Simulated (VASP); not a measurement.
# Na2B (Cmmm) in VASP: reference runs

Aim: a first look at Na2B with PBE, on the cell as given.

Program: VASP 6.6.1. These are calculated values, not measurements. Logs are shortened: lines on timing, memory, paths and dates and some standing lists are left out, and cuts for length are marked.

### 1 The structure

It takes space group Cmmm (No. 65, orthorhombic). Conventional cell: a = 5.426 Å, b = 5.607 Å, c = 3.671 Å, α = 90.00°, β = 90.00°, γ = 90.00°. Na (site symmetry 2/m) has 2 B at 1.95 Å as nearest neighbours. Around B (site symmetry mmm) lie 4 Na at 1.95 Å.

The cell was built by a generator and needn't be a form met in nature.

### 2 Single point, PBE

INCAR

```
SYSTEM = Na2B
PREC = Accurate
ENCUT = 520
EDIFF = 1E-7
ISMEAR = -1
SIGMA = 0.05
LREAL = .False.
LASPH = .True.
NELM = 100
ALGO = Normal
ISIF = 2
LWAVE = .False.
LCHARG = .False.
GGA = PE
NBANDS = 16
```

KPOINTS

```
regular mesh
0
Gamma
  7 7 7
  0 0 0
```

POSCAR

```
Na2B
1.0
    2.7127986800     -2.8034367100      0.0000000000
    2.7127986800      2.8034367100      0.0000000000
    0.0000000000      0.0000000000      3.6709346900
Na B
2 1
Direct
    0.0000000000      0.5000000000      0.5000000000
    0.5000000000      0.0000000000      0.5000000000
    0.0000000000      0.0000000000      0.5000000000
```

Potentials or basis: VASP PAW PBE potentials, release 64 (Na_pv, B).

Run with:

```bash
> cat potpaw_PBE.64/Na_pv/POTCAR potpaw_PBE.64/B/POTCAR > POTCAR
> mpirun -np 1 vasp_std > vasp.out
```

OUTCAR:

```text
SYSTEM = Na2B
   PREC = Accurate
   ENCUT = 520
   EDIFF = 1E-7
   ISMEAR = -1
   LREAL = .False.
   LASPH = .True.
   NELM = 100
   ISIF = 2
   GGA = PE

 ion  position               nearest neighbor table
   1  0.000  0.500  0.500-   3 1.95   3 1.95   2 2.71   2 2.71
   2  0.500  0.000  0.500-   3 1.95   3 1.95   1 2.71   1 2.71
   3  0.000  0.000  0.500-   1 1.95   2 1.95   1 1.95   2 1.95

  LATTYP: Found a base centered orthorhombic cell.
 ALAT       =     5.4255973600
 B/A-ratio  =     1.0334112629
 C/A-ratio  =     0.6765954874

  Lattice vectors:

 A1 = (   2.7127986800,  -2.8034367100,   0.0000000000)
 A2 = (   2.7127986800,   2.8034367100,   0.0000000000)
 A3 = (   0.0000000000,   0.0000000000,   3.6709346900)

Analysis of symmetry for initial positions (statically):
=====================================================================
 Subroutine PRICEL returns:
 Original cell was already a primitive cell.

 Routine SETGRP: Setting up the symmetry group for a
 base centered orthorhombic supercell.

 Subroutine GETGRP returns: Found  8 space group operations
 (whereof  8 operations were pure point group operations)
 out of a pool of  8 trial point group operations.

The static configuration has the point symmetry D_2h.

Analysis of symmetry for dynamics (positions and initial velocities):
=====================================================================
 Subroutine PRICEL returns:
 Original cell was already a primitive cell.

 Routine SETGRP: Setting up the symmetry group for a
 base centered orthorhombic supercell.

 Subroutine GETGRP returns: Found  8 space group operations
 (whereof  8 operations were pure point group operations)
 out of a pool of  8 trial point group operations.

The dynamic configuration has the point symmetry D_2h.

 Subroutine INISYM returns: Found  8 space group operations
 (whereof  8 operations are pure point group operations),
 and found     1 'primitive' translations

----------------------------------------------------------------------------------------

                                     Primitive cell

  volume of cell :      55.8361

  direct lattice vectors                    reciprocal lattice vectors
     2.712798680 -2.803436710  0.000000000     0.184311502 -0.178352519  0.000000000
     2.712798680  2.803436710  0.000000000     0.184311502  0.178352519  0.000000000
     0.000000000  0.000000000  3.670934690     0.000000000  0.000000000  0.272410186

  length of vectors
     3.901093957  3.901093957  3.670934690     0.256476804  0.256476804  0.272410186

  position of ions in fractional coordinates (direct lattice)
[... 86 lines left out ...]
   NFREE  =      0    steps in history (QN), initial steepest desc. (CG)
   ISIF   =      2    stress and relaxation
   ISYM   =      2    0-nonsym 1-usesym 2-fastsym
   POTIM  = 0.5000    time-step for ionic-motion
   TEBEG  =    0.0;   TEEND  =   0.0 temperature during run
   PSTRESS=    0.0 pullay stress
   NELECT =      17.0000    total number of electrons
   NUPDOWN=      -1.0000    fix difference up-down
   EMIN   =  10.00;   EMAX   =-10.00  energy-range for DOS
   EFERMI =   0.00;   METHOD = LEGACY
   ISMEAR =    -1;   SIGMA  =   0.05  broadening in eV -4-tet -1-fermi 0-gaus
   EFERMI_NEDOS =   21; number of points for ismear=-14 and -15
   IALGO  =     38    algorithm
   IMIX   =      4    mixing-type and parameters
     AMIX     =   0.40;   BMIX     =  1.00
     AMIX_MAG =   1.60;   BMIX_MAG =  1.00
  volume/ion in A,a.u.               =      18.61       125.60
  Fermi-wavevector in a.u.,A,eV,Ry     =   1.101335  2.081222 16.503037  1.212939
  Thomas-Fermi vector in A             =   2.237761
   LORBIT       =      0    0 simple, 1 ext, 2 COOP (PROOUT), +10 PAW based schemes
   GGA     = PE    functional components
   LHFCALC =     F    Hartree Fock is set to
   AEXX    =    0.0000 exact exchange contribution
   IVDW    =     0    specifies the selected vdW correction
   LEPSILON=     F    determine dielectric tensor
   LRPA    =     F    only Hartree local field effects (RPA)
 non-spin polarized calculation
  energy-cutoff  :      520.00
  volume of cell :       55.84
 maximum number of plane-waves:      1518
 NGX is ok and might be reduce to    30
   NGX = 15   NGY = 15   NGZ = 13

 number of electron      17.0000035 magnetization

 Free energy of the ion-electron system (eV)
  ---------------------------------------------------
  ext. energy  EPLUGINS =         0.00000000
  ---------------------------------------------------
  free energy    TOTEN  =        -1.02670727 eV

  energy without entropy =       -1.00813473  energy(sigma->0) =       -1.01742100

 E-fermi :   1.4851     XC(G=0):  -8.1181

 val. band max:        1.4762747868   @ k =   0.4286   0.2857   0.2857
 cond. band min:       1.5025270226   @ k =  -0.1429   0.1429   0.1429
 fundamental gap:      0.0262522357
 Fermi energy:         1.4851055698

 k-point     1 :       0.0000    0.0000    0.0000
  band No.  band energies     occupation
      1     -23.0091      2.00000
      2     -22.9404      2.00000
      3     -22.5708      2.00000
      4     -22.5611      2.00000
      5     -22.5390      2.00000
      6     -22.4749      2.00000
[... 433 lines left out ...]
      3     -22.7161      2.00000
      4     -22.5545      2.00000
      5     -22.5313      2.00000
      6     -22.5086      2.00000
[... 8 lines left out ...]
     15      12.2552      0.00000
     16      13.1956      0.00000

 [... further k-points ...]

------------------------ aborting loop because EDIFF is reached ----------------------------------------

  FORCE on cell =-STRESS in cart. coord.  units (eV):
  Direction    XX          YY          ZZ          XY          YZ          ZX
  --------------------------------------------------------------------------------------
  -------------------------------------------------------------------------------------
  Total       17.6169658     18.1551184     -1.6870776     -0.0000000      0.0000000      0.0000000
  in kB      505.5064711    520.9483811    -48.4095070     -0.0000000      0.0000000      0.0000000
  external PRESSURE =     326.0151151 kB  Pullay stress =       0.0000000 kB

 VOLUME and BASIS-vectors are now :
 -----------------------------------------------------------------------------
  energy-cutoff  :      520.00
  volume of cell :       55.84
      direct lattice vectors                 reciprocal lattice vectors
     2.712798680 -2.803436710  0.000000000     0.184311502 -0.178352519  0.000000000
     2.712798680  2.803436710  0.000000000     0.184311502  0.178352519  0.000000000
     0.000000000  0.000000000  3.670934690     0.000000000  0.000000000  0.272410186

 POSITION                                       TOTAL-FORCE (eV/Angst)
 -----------------------------------------------------------------------------------
      1.35640      1.40172      1.83547         0.000000     -0.000000      0.000000
      1.35640     -1.40172      1.83547         0.000000      0.000000      0.000000
      0.00000      0.00000      1.83547         0.000000     -0.000000      0.000000
 -----------------------------------------------------------------------------------
    total drift:                                0.000000      0.000000     -0.000000

  FREE ENERGIE OF THE ION-ELECTRON SYSTEM (eV)
  ---------------------------------------------------
  free  energy   TOTEN  =        -1.0267072741 eV

  energy  without entropy=       -1.0081347270  energy(sigma->0) =       -1.01742100
```

OSZICAR:

```text
N       E                     dE             d eps       ncg     rms          rms(c)
DAV:   1     0.128878851603E+03    0.12888E+03   -0.88860E+03  2056   0.113E+03
DAV:   2     0.394537351346E+01   -0.12493E+03   -0.12032E+03  2336   0.313E+02
DAV:   3    -0.237698203853E+01   -0.63224E+01   -0.62537E+01  2480   0.741E+01
DAV:   4    -0.246402339112E+01   -0.87041E-01   -0.87022E-01  2576   0.979E+00
DAV:   5    -0.246546582011E+01   -0.14424E-02   -0.14424E-02  2600   0.120E+00    0.443E+00
DAV:   6    -0.110781216377E+01    0.13577E+01   -0.17813E+00  2752   0.738E+00    0.123E+00
DAV:   7    -0.102698455834E+01    0.80828E-01   -0.38128E-01  2536   0.312E+00    0.538E-01
DAV:   8    -0.102815623412E+01   -0.11717E-02   -0.22180E-02  2304   0.150E+00    0.178E-01
DAV:   9    -0.102675053993E+01    0.14057E-02   -0.41619E-03  2696   0.489E-01    0.602E-02
DAV:  10    -0.102669236526E+01    0.58175E-04   -0.60932E-04  2440   0.270E-01    0.335E-02
DAV:  11    -0.102671059266E+01   -0.18227E-04   -0.95908E-05  2432   0.967E-02    0.100E-02
DAV:  12    -0.102670740638E+01    0.31863E-05   -0.23201E-05  2296   0.255E-02    0.457E-03
DAV:  13    -0.102670730753E+01    0.98854E-07   -0.19136E-06  2488   0.815E-03    0.108E-03
DAV:  14    -0.102670727406E+01    0.33468E-07   -0.20863E-07  2488   0.237E-03
   1 F= -.10267073E+01 E0= -.10174210E+01  d E =-.185725E-01
```

stdout:

```text
POSCAR found type information on POSCAR NaB
 POSCAR found :  2 types and       3 ions
 scaLAPACK will be used
 LDA part: xc-table for (Slater+PW92), standard interpolation
 POSCAR, INCAR and KPOINTS ok, starting setup
 FFT: planning ... GRIDC
 FFT: planning ... GRID_SOFT
 FFT: planning ... GRID
 WAVECAR not read
 entering main loop
```

It took 29 s on 1 thread of AMD EPYC 9R45 (Zen 5), shared host; peak memory 0.16 GiB.

Results:

```yaml
Free_energy: -1.0267 eV
Pressure: 32.6 GPa
Band_gap_on_the_k_mesh: none (metal or under the smearing width)
```

Caveat: the pressure on the cell as given is tens of GPa.
